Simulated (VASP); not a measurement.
These are PBE GGA, VASP's PBE PAW potentials (set 64) (plane waves; VASP) values and carry that method's errors.

VASP input:

KPOINTS:
```
Automatic mesh
0
Gamma
5 5 5
0 0 0
```

**INCAR**
```
GGA  =  PE   # PBE
ISMEAR  =  0
NELM  =  100   # most electronic steps
LCHARG  =  .TRUE.
ALGO  =  Normal
EDIFF  =  1E-6   # SCF stop (eV)
LWAVE  =  .FALSE.
SIGMA  =  0.05
ENCUT  =  500   # plane-wave cut-off (eV)
LASPH  =  .TRUE.
PREC  =  Accurate
LREAL  =  .FALSE.   # projection in real space or not
SYSTEM  =  WO3
LMAXMIX  =  6   # l cut-off of mixed one-centre charges
```

POSCAR:
```
WO3
1
    3.8344406782     0.0000000000     0.0000000000
    0.0000000000     3.8344406782     0.0000000000
    0.0000000000     0.0000000000     3.8344406782
W O
1 3
Direct
  0.0000000000   0.0000000000   0.0000000000
  0.0000000000   0.0000000000   0.5000000000
  0.5000000000   0.0000000000   0.0000000000
  0.0000000000   0.5000000000   0.0000000000
```

POTCAR, in this order: W_sv O (PBE.64 set). Program: vasp_std.

Output

**OSZICAR**
```
       N       E                     dE             d eps       ncg     rms          rms(c)
DAV:   1     0.293517028245E+03    0.29352E+03   -0.16932E+04   400   0.158E+03
DAV:   2    -0.284943808214E+02   -0.32201E+03   -0.30745E+03   540   0.441E+02
DAV:   3    -0.456410996842E+02   -0.17147E+02   -0.17018E+02   484   0.105E+02
DAV:   4    -0.458909709069E+02   -0.24987E+00   -0.24978E+00   436   0.138E+01
DAV:   5    -0.458948510095E+02   -0.38801E-02   -0.38799E-02   456   0.176E+00    0.480E+01
DAV:   6    -0.368564301306E+02    0.90384E+01   -0.45614E+01   460   0.601E+01    0.126E+01
DAV:   7    -0.366029647918E+02    0.25347E+00   -0.49829E+00   440   0.194E+01    0.126E+01
DAV:   8    -0.363820261999E+02    0.22094E+00   -0.13455E+00   448   0.120E+01    0.309E+00
DAV:   9    -0.363223003702E+02    0.59726E-01   -0.16007E-01   448   0.411E+00    0.410E-01
DAV:  10    -0.363228696719E+02   -0.56930E-03   -0.11216E-02   456   0.893E-01    0.806E-02
DAV:  11    -0.363228434706E+02    0.26201E-04   -0.49403E-04   464   0.200E-01    0.261E-02
DAV:  12    -0.363228535443E+02   -0.10074E-04   -0.27252E-05   476   0.473E-02    0.118E-02
DAV:  13    -0.363228527684E+02    0.77582E-06   -0.20906E-06   344   0.174E-02
   1 F= -.36322853E+02 E0= -.36322853E+02  d E =-.908449E-17
```

File OUTCAR:
```
------------------------ aborting loop because EDIFF is reached ----------------------------------------
  FORCE on cell =-STRESS in cart. coord.  units (eV):
  Direction    XX          YY          ZZ          XY          YZ          ZX
  --------------------------------------------------------------------------------------
  Total       -0.0242850     -0.0242850     -0.0242850      0.0000000      0.0000000     -0.0000000
  in kB       -0.6901475     -0.6901475     -0.6901475      0.0000000      0.0000000     -0.0000000
  external PRESSURE =      -0.6901475 kB  Pullay stress =       0.0000000 kB
  volume of cell :       56.38
      direct lattice vectors                 reciprocal lattice vectors
     3.834440678  0.000000000  0.000000000     0.260794229  0.000000000  0.000000000
     0.000000000  3.834440678  0.000000000     0.000000000  0.260794229  0.000000000
     0.000000000  0.000000000  3.834440678     0.000000000  0.000000000  0.260794229
  FREE ENERGIE OF THE ION-ELECTRON SYSTEM (eV)
  ---------------------------------------------------
  free  energy   TOTEN  =       -36.3228527684 eV

  energy  without entropy=      -36.3228527684  energy(sigma->0) =      -36.32285277
```
(Selected blocks of OUTCAR.)

The structure comes from a computed database's WO3 entry (Pm-3m); how it stands against other phases isn't given here. It was relaxed first.
